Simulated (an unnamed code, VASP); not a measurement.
# Cross-check of Al36P35H36 (AlP(100) slab, H on both faces) between VASP and the unnamed code

One calculation is typed for both programs; each brings its own data sets. How far apart do they land? Of the first pair: The structure shown is the start of the unnamed-code relaxation below; VASP solves that cell, so the two are compared at the walk's first step.

Calculated with the unnamed code; plane waves, with VASP 6.6.1 beside it; PBE.

## (1) Starting point

The cell holds 107 atoms: 36 Al, 35 P and 36 H. Its edges and angles: a = 11.589 Å, b = 11.589 Å, c = 21.292 Å, α = 90.0°, β = 90.0°, γ = 90.0°. It derives from AlP (zinc-blende). As first built, before any earlier steps moved the atoms or strained the cell (in the runner's words): zinc-blende AlP (a = 5.463 A), (100) slab of 8 atomic planes, 3 x 3 surface cells, H on the broken bonds of both faces; displaced by a Gaussian of 0.02 A. Vacuum lies along c. Nearest the centre at fractional (0.108, 0.834, 0.660): Al8 at 2.33 Å, Al35 at 2.34 Å, Al11 at 2.34 Å, Al12 at 2.40 Å, H106 at 3.00 Å, H82 at 3.03 Å, H91 at 3.18 Å, H78 at 3.37 Å.

## (2) the unnamed code: relaxation, PBE

The unnamed code runs on its default PAW (the set named soft_2) files.

The two programs are compared at the cell with which this relaxation starts, whose forces are those of its first step.

File input.yaml:

```yaml
crystal:
  lattice:
    - [11.58877, 0.0, 0.0]
    - [0.0, 11.58877, 0.0]
    - [0.0, 0.0, 21.2923]
  atoms:
    - { symbol: Al, position: [0.27711, 0.16609, 0.34303] }
    - { symbol: P, position: [0.26351, 0.33762, 0.28193] }
    - { symbol: Al, position: [0.10935, 0.33606, 0.4675] }
    - { symbol: P, position: [0.11091, 0.16579, 0.40486] }
[... 1 atom line left out ...]
    - { symbol: P, position: [0.27615, 0.33272, 0.53] }
    - { symbol: Al, position: [0.08779, 0.33469, 0.72571] }
    - { symbol: P, position: [0.10699, 0.16943, 0.66194] }
[... 1 atom line left out ...]
    - { symbol: P, position: [0.26308, 0.66764, 0.26069] }
    - { symbol: Al, position: [0.11005, 0.6668, 0.46663] }
    - { symbol: P, position: [0.11174, 0.50057, 0.40153] }
[... 5 atom lines left out ...]
    - { symbol: P, position: [0.29657, 0.99508, 0.28178] }
[... 1 atom line left out ...]
    - { symbol: P, position: [0.11303, 0.83353, 0.402] }
[... 1 atom line left out ...]
    - { symbol: P, position: [0.2741, 0.99923, 0.53237] }
    - { symbol: Al, position: [0.13306, 6.0e-05, 0.72525] }
    - { symbol: Al, position: [0.61036, 0.16571, 0.34306] }
[... 2 atom lines left out ...]
    - { symbol: P, position: [0.4436, 0.1656, 0.40412] }
[... 2 atom lines left out ...]
    - { symbol: Al, position: [0.39572, 0.33295, 0.70607] }
    - { symbol: P, position: [0.44166, 0.16348, 0.65811] }
    - { symbol: Al, position: [0.60448, 0.52114, 0.33638] }
[... 1 atom line left out ...]
    - { symbol: Al, position: [0.44149, 0.66623, 0.4663] }
    - { symbol: P, position: [0.44012, 0.50104, 0.4002] }
    - { symbol: Al, position: [0.60794, 0.49931, 0.5919] }
[... 3 atom lines left out ...]
    - { symbol: Al, position: [0.60435, 0.81346, 0.3381] }
[... 2 atom lines left out ...]
    - { symbol: P, position: [0.44048, 0.83356, 0.40217] }
    - { symbol: Al, position: [0.60476, 0.83237, 0.59766] }
[... 1 atom line left out ...]
    - { symbol: Al, position: [0.46124, 0.99876, 0.72662] }
    - { symbol: P, position: [0.44033, 0.82877, 0.66328] }
[... 3 atom lines left out ...]
    - { symbol: P, position: [0.77558, 0.16576, 0.40522] }
[... 3 atom lines left out ...]
    - { symbol: P, position: [0.77349, 0.16747, 0.65912] }
[... 3 atom lines left out ...]
    - { symbol: P, position: [0.77056, 0.50177, 0.40044] }
[... 3 atom lines left out ...]
    - { symbol: P, position: [0.77707, 0.49801, 0.65456] }
[... 2 atom lines left out ...]
    - { symbol: Al, position: [0.77295, 0.99736, 0.46957] }
    - { symbol: P, position: [0.77109, 0.83353, 0.4021] }
[... 2 atom lines left out ...]
    - { symbol: Al, position: [0.79522, 0.00246, 0.72617] }
    - { symbol: P, position: [0.77555, 0.83684, 0.65858] }
[... 6 atom lines left out ...]
    - { symbol: H, position: [0.05077, 0.66111, 0.78355] }
    - { symbol: H, position: [0.87258, 0.66416, 0.78144] }
[... 2 atom lines left out ...]
    - { symbol: H, position: [0.27938, 0.99991, 0.71749] }
    - { symbol: H, position: [0.1046, 0.99821, 0.79851] }
[... 6 atom lines left out ...]
    - { symbol: H, position: [0.44679, 0.6536, 0.8001] }
    - { symbol: H, position: [0.26691, 0.66244, 0.73772] }
[... 2 atom lines left out ...]
    - { symbol: H, position: [0.4373, 0.00567, 0.80034] }
    - { symbol: H, position: [0.60699, 0.00201, 0.71626] }
[... 6 atom lines left out ...]
    - { symbol: H, position: [0.62328, 0.66025, 0.75272] }
    - { symbol: H, position: [0.81164, 0.66228, 0.79612] }
[... 2 atom lines left out ...]
    - { symbol: H, position: [0.94019, 0.99949, 0.71819] }
    - { symbol: H, position: [0.76482, 0.99987, 0.79928] }
kpoints:
  mp_grid: { grid: [1, 1, 1] }
hamiltonian:
  xc: pbe
scf:
  occupations: { method: gaussian, width: 0.05 }
output:
  forces: true
  eigenvalues: true
relax:
  f_tol: 0.05
  max_steps: 90
```

Launch:

```console
$ dft run input.yaml --threads 4 --pin off --max-ram 8192MiB --backend cpu --events-out ev --progress --plain --runs-dir out
```

Numbers of over 12 decimals in the logs are rounded to 6 here.

The log of the run:

```text
Engine: dft, x86_64-unknown-linux-gnu
Pseudopotentials: kind: paw
Pseudopotential: Al, paw, valence charge 3, recommended cutoff 420 eV (normal), Al.paw
Pseudopotential: P, paw, valence charge 5, recommended cutoff 420 eV (normal), P.paw
Pseudopotential: H, paw, valence charge 1, recommended cutoff 420 eV (normal), H.paw
Functional definition: PBE
  parameter kappa = 0.804
  parameter beta = 0.066725
  exchange = pbe_x(kappa = kappa, mu = beta*pi^2/3)
  correlation = pbe_c(beta = beta)
Crystal: 107 atoms, lattice volume = 2859.547 Å³
Basis set: ecut = 420 eV, 55887 PW (Γ), exchange–correlation on 160×160×288 points (8 copies of the dense FFT grid, shifted against one another)
Bands: 267, of which v1, the nominal top of the filled ones, is band 160 counted from 1 (159 counted from 0)
Symmetry: 1 space group operations
Space group: P1 (ITA 1), of the structure as read, at distance tolerance 1.4e-4 Å
k-points: 1
Non-local potential: Al, projectors of the file, l = 0: 2, l = 1: 2, l = 2: 1
Non-local potential: P, projectors of the file, l = 0: 2, l = 1: 2, l = 2: 2
Non-local potential: H, projectors of the file, l = 0: 2, l = 1: 1
PAW form: soft (Blöchl's): semilocal exchange-correlation on the pseudo side does not see the compensation charge
PAW one-centre angular grid: Al, 110 points (default); XC on 64 Gauss nodes
PAW one-centre angular grid: P, 110 points (default); XC on 64 Gauss nodes
PAW one-centre angular grid: H, 110 points (default); XC on 64 Gauss nodes
Initial density: superposition of atomic densities (neutral atoms: chi_scale 0, normalization atom), corrected by the library's trained network
Initial wavefunctions: pseudopotential atomic-orbital guess
Functional: x = pbe(κ = 0.804, μ = 0.219515), c = pbe(β = 0.066725)
SCF iter   1: F=—  HF=-46392.275243 eV  |F-HF|=—  |Δ(HF+E_count)|=         —  Δρ=3.27e-3  dr2=1.79e0  ethr=1.77e-3  ⟨swp⟩=9.0  Hψ=1673  notcnv=0  defer=60
preconditioner: auto → LDOS  [insulator: Δε(μ)=0.188 eV  Ē_g=8.858 eV  σ=0.050 eV  W_gap=0.50  n_scr=320 (ndim 8)  ℏωp=12.4 eV  f_vac=0.349  D(μ)=22.57/eV (n_scr^D=76)  ε∞_Penn≈3.0  β→1.0]
SCF iter   2: F=—  HF=-46392.174293 eV  |F-HF|=—  |Δ(HF+E_count)|=   1.01e-1  Δρ=2.91e-3  dr2=1.04e0  ethr=5.63e-4  ⟨swp⟩=3.0  Hψ=453  notcnv=0  defer=97
SCF iter   3: F=—  HF=-46391.988376 eV  |F-HF|=—  |Δ(HF+E_count)|=   1.86e-1  Δρ=1.40e-3  dr2=4.05e-1  ethr=3.27e-4  ⟨swp⟩=5.0  Hψ=321  notcnv=0  defer=97
SCF iter   4: F=—  HF=-46391.959751 eV  |F-HF|=—  |Δ(HF+E_count)|=   2.86e-2  Δρ=1.04e-3  dr2=2.30e-1  ethr=1.27e-4  ⟨swp⟩=1.0  Hψ=308  notcnv=0  defer=97
SCF iter   5: F=—  HF=-46391.939897 eV  |F-HF|=—  |Δ(HF+E_count)|=   1.99e-2  Δρ=6.70e-4  dr2=7.50e-2  ethr=7.21e-5  ⟨swp⟩=3.0  Hψ=253  notcnv=0  defer=97
SCF iter   6: F=—  HF=-46391.932384 eV  |F-HF|=—  |Δ(HF+E_count)|=   7.51e-3  Δρ=4.10e-4  dr2=2.30e-2  ethr=2.35e-5  ⟨swp⟩=2.0  Hψ=252  notcnv=0  defer=97
SCF iter   7: F=—  HF=-46391.930728 eV  |F-HF|=—  |Δ(HF+E_count)|=   1.66e-3  Δρ=2.99e-4  dr2=1.29e-2  ethr=7.22e-6  ⟨swp⟩=2.0  Hψ=299  notcnv=0  defer=98
SCF iter   8: F=—  HF=-46391.929027 eV  |F-HF|=—  |Δ(HF+E_count)|=   1.70e-3  Δρ=1.58e-4  dr2=2.83e-3  ethr=4.04e-6  ⟨swp⟩=3.0  Hψ=330  notcnv=0  defer=98
SCF iter   9: F=—  HF=-46391.928665 eV  |F-HF|=—  |Δ(HF+E_count)|=   3.63e-4  Δρ=8.75e-5  dr2=8.76e-4  ethr=8.88e-7  ⟨swp⟩=2.0  Hψ=268  notcnv=0  defer=98
SCF iter  10: F=—  HF=-46391.928550 eV  |F-HF|=—  |Δ(HF+E_count)|=   1.15e-4  Δρ=5.38e-5  dr2=2.63e-4  ethr=2.75e-7  ⟨swp⟩=2.0  Hψ=268  notcnv=0  defer=98
SCF iter  11: F=—  HF=-46391.928540 eV  |F-HF|=—  |Δ(HF+E_count)|=   9.18e-6  Δρ=2.76e-5  dr2=7.32e-5  ethr=8.24e-8  ⟨swp⟩=2.0  Hψ=387  notcnv=0  defer=98
SCF iter  12: F=-46391.928526 eV  HF=-46391.928538 eV  |F-HF|=1.26e-5  |Δ(HF+E_count)|=   2.15e-6  Δρ=1.50e-5  dr2=2.18e-5  ethr=1.96e-8  ⟨swp⟩=19.0  Hψ=2128  notcnv=0
SCF 1 converged in 12 iterations: F = -46391.928526 eV  dr2 = 2.18e-5
  greatest PAW one-centre occupation: 0.805 electrons in one spin orbital (limit 2), on the P atom at site 9 (counted from 0), in its partial waves of l = 0
relax step   1: F+E_penalty+E_count = -46391.92852565 eV  Δ(F+E_penalty+E_count) = +0.000e0 eV  max|allowed force component| = 6.313e-1 eV/Å  Δτ_max = 0.0000 Å  (12 SCF iters, dr2 threshold 6.25e-5 eV, accepted)
Initial density: handed on by an earlier stage of this run
Initial wavefunctions: those handed on with the density
iter 1 solved again at ethr=1.13e-4 eV; its pass at ethr=3.10e-3 eV (dr2=3.59e-1 eV) is discarded
SCF iter   1: F=—  HF=-46392.352139 eV  |F-HF|=—  |Δ(HF+E_count)|=         —  Δρ=2.94e-3  dr2=3.69e-1  ethr=1.13e-4  ⟨swp⟩=2.0  Hψ=933  notcnv=0  defer=92
preconditioner: auto → LDOS  [insulator: Δε(μ)=0.303 eV  Ē_g=8.866 eV  σ=0.050 eV  W_gap=0.50  n_scr=320 (ndim 8)  ℏωp=12.4 eV  f_vac=0.353  D(μ)=22.58/eV (n_scr^D=76)  ε∞_Penn≈3.0  β→1.0]
[...]
atoms:
    - { symbol: Al, position: [0.276811, 0.162432, 0.345248] }
    - { symbol: P, position: [0.276276, 0.333767, 0.283354] }
    - { symbol: Al, position: [0.106971, 0.331762, 0.468084] }
    - { symbol: P, position: [0.108832, 0.160980, 0.405832] }
    - { symbol: Al, position: [0.270686, 0.162529, 0.598630] }
    - { symbol: P, position: [0.273245, 0.328225, 0.531880] }
    - { symbol: Al, position: [0.085739, 0.357657, 0.723971] }
    - { symbol: P, position: [0.107290, 0.182631, 0.664366] }
    - { symbol: Al, position: [0.273753, 0.518338, 0.337972] }
    - { symbol: P, position: [0.258128, 0.664005, 0.262638] }
    - { symbol: Al, position: [0.106598, 0.662868, 0.466552] }
    - { symbol: P, position: [0.108382, 0.495688, 0.401382] }
    - { symbol: Al, position: [0.266162, 0.500042, 0.593032] }
    - { symbol: P, position: [0.273409, 0.664938, 0.528642] }
    - { symbol: Al, position: [0.123771, 0.732134, 0.683504] }
    - { symbol: P, position: [0.102063, 0.522678, 0.656964] }
    - { symbol: Al, position: [0.273956, 0.808958, 0.338347] }
    - { symbol: P, position: [0.291244, 0.992120, 0.282865] }
    - { symbol: Al, position: [0.106241, 0.992821, 0.471506] }
    - { symbol: P, position: [0.109579, 0.831045, 0.402927] }
    - { symbol: Al, position: [0.272180, 0.821910, 0.603063] }
    - { symbol: P, position: [0.269567, 0.991402, 0.537440] }
    - { symbol: Al, position: [0.078965, 0.026430, 0.738494] }
    - { symbol: Al, position: [0.609049, 0.164224, 0.345211] }
    - { symbol: P, position: [0.608507, 0.330870, 0.280000] }
    - { symbol: Al, position: [0.438571, 0.332540, 0.467789] }
    - { symbol: P, position: [0.442151, 0.160671, 0.407075] }
    - { symbol: Al, position: [0.609927, 0.166794, 0.596350] }
    - { symbol: P, position: [0.605518, 0.332082, 0.530791] }
    - { symbol: Al, position: [0.395528, 0.333638, 0.707417] }
    - { symbol: P, position: [0.442996, 0.160848, 0.660352] }
    - { symbol: Al, position: [0.601717, 0.512819, 0.334824] }
    - { symbol: P, position: [0.555811, 0.665912, 0.267723] }
    - { symbol: Al, position: [0.438058, 0.663127, 0.465582] }
    - { symbol: P, position: [0.439500, 0.495788, 0.400705] }
    - { symbol: Al, position: [0.602233, 0.500018, 0.593974] }
    - { symbol: P, position: [0.604295, 0.665516, 0.529509] }
    - { symbol: Al, position: [0.399858, 0.668790, 0.728275] }
    - { symbol: P, position: [0.434334, 0.506557, 0.658647] }
    - { symbol: Al, position: [0.601337, 0.812577, 0.338894] }
    - { symbol: P, position: [0.623433, 0.993181, 0.282673] }
    - { symbol: Al, position: [0.436123, 0.992670, 0.472596] }
    - { symbol: P, position: [0.437636, 0.832179, 0.403121] }
    - { symbol: Al, position: [0.609408, 0.827684, 0.597846] }
    - { symbol: P, position: [0.605889, 0.996441, 0.534155] }
    - { symbol: Al, position: [0.477063, 0.995854, 0.726711] }
    - { symbol: P, position: [0.447689, 0.829094, 0.664677] }
[...]
- { symbol: P, position: [0.935520, 0.329173, 0.279089] }
[...]
- { symbol: Al, position: [0.937977, 0.496176, 0.343316] }
    - { symbol: P, position: [0.918656, 0.663666, 0.279456] }
    - { symbol: Al, position: [0.770034, 0.662425, 0.465603] }
    - { symbol: P, position: [0.766568, 0.496536, 0.399637] }
    - { symbol: Al, position: [0.941053, 0.502799, 0.591197] }
    - { symbol: P, position: [0.936754, 0.665770, 0.526268] }
    - { symbol: Al, position: [0.752274, 0.664863, 0.716490] }
    - { symbol: P, position: [0.771998, 0.498998, 0.655208] }
    - { symbol: Al, position: [0.939314, 0.827952, 0.345355] }
    - { symbol: P, position: [0.957218, 0.996631, 0.281861] }
    - { symbol: Al, position: [0.774939, 0.994506, 0.472708] }
    - { symbol: P, position: [0.768322, 0.832358, 0.402847] }
    - { symbol: Al, position: [0.959704, 0.820860, 0.599617] }
    - { symbol: P, position: [0.942423, 0.993836, 0.536302] }
    - { symbol: Al, position: [0.785391, -0.00285596, 0.724883] }
    - { symbol: P, position: [0.781738, 0.831497, 0.658568] }
    - { symbol: H, position: [0.366072, 0.327334, 0.238205] }
    - { symbol: H, position: [0.184954, 0.324682, 0.239369] }
    - { symbol: H, position: [0.933960, 0.345156, 0.735122] }
    - { symbol: H, position: [0.110505, 0.364799, 0.797212] }
    - { symbol: H, position: [0.136971, 0.663435, 0.276304] }
    - { symbol: H, position: [0.408195, 0.673367, 0.120372] }
    - { symbol: H, position: [0.046186, 0.742801, 0.746650] }
    - { symbol: H, position: [0.924693, 0.677079, 0.762286] }
    - { symbol: H, position: [0.227406, 0.00116186, 0.226017] }
    - { symbol: H, position: [0.401239, 0.995570, 0.254401] }
    - { symbol: H, position: [0.167981, 0.922071, 0.721967] }
    - { symbol: H, position: [0.074174, 1.074181, 0.808744] }
    - { symbol: H, position: [0.519127, 0.318884, 0.234543] }
    - { symbol: H, position: [0.699321, 0.322292, 0.234891] }
    - { symbol: H, position: [0.473293, 0.339416, 0.798078] }
    - { symbol: H, position: [0.285210, 0.334869, 0.752549] }
    - { symbol: H, position: [0.653686, 0.669528, 0.226875] }
    - { symbol: H, position: [0.420605, 0.676238, 0.085748] }
    - { symbol: H, position: [0.451935, 0.650147, 0.796737] }
    - { symbol: H, position: [0.255851, 0.686956, 0.730162] }
    - { symbol: H, position: [0.734944, 0.996010, 0.256048] }
    - { symbol: H, position: [0.562177, 0.00233314, 0.225003] }
    - { symbol: H, position: [0.418047, 0.0035253, 0.794094] }
    - { symbol: H, position: [0.620868, 0.00165574, 0.728279] }
[...]
- { symbol: H, position: [0.803311, 0.664141, 0.257788] }
    - { symbol: H, position: [0.978683, 0.665966, 0.221426] }
    - { symbol: H, position: [0.671062, 0.660122, 0.776435] }
    - { symbol: H, position: [0.874695, 0.645205, 0.780831] }
    - { symbol: H, position: [0.893804, -0.00114777, 0.224743] }
    - { symbol: H, position: [0.068575, 0.996754, 0.255103] }
    - { symbol: H, position: [0.945253, 0.987138, 0.715176] }
    - { symbol: H, position: [0.789527, 0.996976, 0.799532] }
```

It took 8.6 min on 4 threads of Intel Xeon Platinum 8488C (Sapphire Rapids), shared host; peak memory 2.7 GiB.

## (3) VASP: single point, PBE, start cell, pair 1

The same cell, functional, mesh and smearing now go to VASP, with its own data sets.

Lines of VASP's logs that name or quote its potential files are left out.

File INCAR:

```
SYSTEM = Al36P35H36
PREC = Accurate
ENCUT = 400
EDIFF = 1E-06
NELM = 120
ISMEAR = 0
SIGMA = 0.05
LREAL = Auto
ALGO = Normal
GGA = PE
NBANDS = 240
LORBIT = 11
LWAVE = .FALSE.
LCHARG = .FALSE.
ISIF = 2
LASPH = .TRUE.
GGA_COMPAT = .FALSE.
NCORE = 2
```

File POSCAR:

```
Al36P35H36
1.0
   11.5887700000      0.0000000000      0.0000000000
    0.0000000000     11.5887700000      0.0000000000
    0.0000000000      0.0000000000     21.2923000000
Al P H
36 35 36
Direct
    0.2771131017      0.1660918286      0.3430301095
    0.1093472387      0.3360580976      0.4675023365
    0.2714869654      0.1669978781      0.5965489872
    0.0877918882      0.3346860797      0.7257083547
[... 1 atom line left out ...]
    0.1100461913      0.6668007045      0.4666287813
    0.2738168071      0.5003464561      0.5932895930
    0.1244998391      0.6662225586      0.7199410115
[... 1 atom line left out ...]
    0.1078716723      0.9970600849      0.4689582619
    0.2750939056      0.8322108386      0.5978921958
    0.1330598502      0.0000604033      0.7252480944
[... 5 atom lines left out ...]
    0.4414877506      0.6662311876      0.4663000240
[... 1 atom line left out ...]
    0.4171797352      0.6655667513      0.7276104507
[... 1 atom line left out ...]
    0.4399690390      0.9978366988      0.4687281318
    0.6047578820      0.8323661614      0.5976620656
    0.4612396311      0.9987600065      0.7266194822
[... 2 atom lines left out ...]
    0.9413768674      0.1667821520      0.5971783227
[... 2 atom lines left out ...]
    0.7744480217      0.6666540107      0.4667321050
    0.9457086473      0.5021758133      0.5918712398
    0.7323814348      0.6665159460      0.7068376831
[... 1 atom line left out ...]
    0.7729465681      0.9973621014      0.4695688113
    0.9430077566      0.8313306762      0.5958679898
    0.7952181293      0.0024592774      0.7261686149
[... 3 atom lines left out ...]
    0.1069915099      0.1694312684      0.6619388230
[... 2 atom lines left out ...]
    0.2755857610      0.6676636088      0.5302715066
    0.1084670763      0.4975937912      0.6586606426
[... 1 atom line left out ...]
    0.1130318403      0.8335310822      0.4019997840
    0.2741015656      0.9992259748      0.5323708571
[... 3 atom lines left out ...]
    0.4416603315      0.1634772284      0.6581111482
[... 3 atom lines left out ...]
    0.4425318649      0.5051614623      0.6585103535
[... 3 atom lines left out ...]
    0.4403314588      0.8287678503      0.6632820315
[... 3 atom lines left out ...]
    0.7734901978      0.1674724755      0.6591209029
[... 2 atom lines left out ...]
    0.9426021916      0.6681209481      0.5283412313
    0.7770712509      0.4980079853      0.6545605688
[... 2 atom lines left out ...]
    0.9409022700      0.9994503299      0.5316710736
    0.7755525392      0.8368360059      0.6585808015
[... 6 atom lines left out ...]
    0.0507732917      0.6611141648      0.7835508611
    0.8725775039      0.6641602172      0.7814421176
[... 2 atom lines left out ...]
    0.2793825402      0.9999076692      0.7174894211
    0.1046012648      0.9982077477      0.7985093203
[... 6 atom lines left out ...]
    0.4467859833      0.6535982680      0.8001014451
    0.2669135724      0.6624430375      0.7377220873
[... 2 atom lines left out ...]
    0.4373026646      0.0056692816      0.8003409683
    0.6069928042      0.0020105671      0.7162589293
[... 6 atom lines left out ...]
    0.6232758093      0.6602512605      0.7527181188
    0.8116391990      0.6622790857      0.7961187847
[... 2 atom lines left out ...]
    0.9401860594      0.9994934751      0.7181892045
    0.7648180092      0.9998731531      0.7992795518
```

File KPOINTS:

```
Automatic mesh
0
Gamma
1 1 1
0 0 0
```

The projector-augmented-wave data sets are Al, P and H (PBE family, release 64).

Launch:

```console
$ mpirun -np 8 vasp_gam
```

The log of the run:

```text
[banner, memory and clock lines left out]
running    8 mpi-ranks, on    1 nodes
[...]
LDA part: xc-table for (Slater+PW92), standard interpolation
 POSCAR, INCAR and KPOINTS ok, starting setup
[...]
entering main loop
       N       E                     dE             d eps       ncg     rms          rms(c)
DAV:   1     0.182762990636E+04    0.18276E+04   -0.10690E+05   480   0.888E+02
DAV:   2    -0.219947514637E+03   -0.20476E+04   -0.19269E+04   712   0.185E+02
DAV:   3    -0.476971857322E+03   -0.25702E+03   -0.25363E+03   584   0.691E+01
DAV:   4    -0.489166653015E+03   -0.12195E+02   -0.12152E+02   616   0.167E+01
[...]
DAV:  26    -0.466356408807E+03   -0.16648E-05   -0.14704E-07   448   0.464E-04    0.650E-04
DAV:  27    -0.466356411268E+03   -0.24614E-05   -0.25431E-07   416   0.449E-04    0.377E-04
DAV:  28    -0.466356411709E+03   -0.44068E-06   -0.73824E-08   440   0.259E-04
   1 F= -.46635641E+03 E0= -.46633593E+03  d E =-.409678E-01
```

Hardware: 8 MPI ranks of AMD EPYC 7R43 (Zen 3), shared host.

OUTCAR, selected parts (step 3):

```text
  FREE ENERGIE OF THE ION-ELECTRON SYSTEM (eV)
  ---------------------------------------------------
  free  energy   TOTEN  =      -466.3564117089 eV

  energy  without entropy=     -466.3154438786  energy(sigma->0) =     -466.33592779
```

(Part 1 of 2 ends here.)

[Lines on the potential files, build, host, timing and source positions are cut from VASP's logs without a mark.]

[Logs are printed without paths, hosts, clocks, repeated set-up lines and the standing remarks that a program may print on its own settings, such as how far it seeks lower states.]

[Hosts, paths, dates, database ids (printed as entryN), source tags and the programs' standing remarks are cut or masked in the printed files.]

[VASP runs that did not converge can be left out without a line of their own.]
